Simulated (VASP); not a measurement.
Input:

```
GaN
1.0
    1.63746    -2.80396     0.00000
    1.58170     2.77177     0.00000
    0.00000     0.00000     5.23962
Ga N
2 2
Direct
  0.66667   0.33333   0.50004
  0.33333   0.66667   0.00004
  0.66667   0.33333   0.87696
  0.33333   0.66667   0.37696
```

Level of theory: PBE GGA, VASP's PBE PAW potentials (set 64) (plane waves; VASP). Run with 600 eV cut-off, 8×8×4 Γ-centred mesh, Gaussian smearing of 0.050 eV, potentials Ga_d N.

Task: Give the stress tensor in GPa (positive for a compressed cell).

Result: 
```
0.00  2.84  0.00
2.84  0.00  0.00
0.00  0.00  0.17
```
The pressure is its mean diagonal, 0.06 GPa.

The compound is GaN in the wurtzite structure. This cell was strained or had an atom moved on purpose.
